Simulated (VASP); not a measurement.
Data:

```yaml
crystal:
  lattice:
    - [0.00000, 2.49000, 2.47755]
    - [2.47755, 0.00000, 2.47755]
    - [2.47755, 2.49000, 0.00000]
  atoms:
    - { symbol: Gd, position: [0.00000, 0.00000, 0.00000] }
    - { symbol: N, position: [0.50000, 0.50000, 0.50000] }
```

Computed with PBE GGA, VASP's PBE PAW potentials (set 64) (plane waves; VASP). Run with 600 eV cut-off, 12×12×12 Γ-centred mesh, first-order Methfessel-Paxton smearing of 0.10 eV, potentials Gd_3 N.

The 4f electrons are frozen in the core of the lanthanide potential, so 4f levels, which can set the real gap, and their magnetism are missing.

Task: Give the stress tensor in GPa (positive for a compressed cell).

Result: 
```
1.99  0.00  0.00
0.00  0.77  0.00
0.00  0.00  1.99
```
The pressure is its mean diagonal, 1.58 GPa.

The compound is GdN in the rock salt structure. This cell was strained or had an atom moved on purpose.
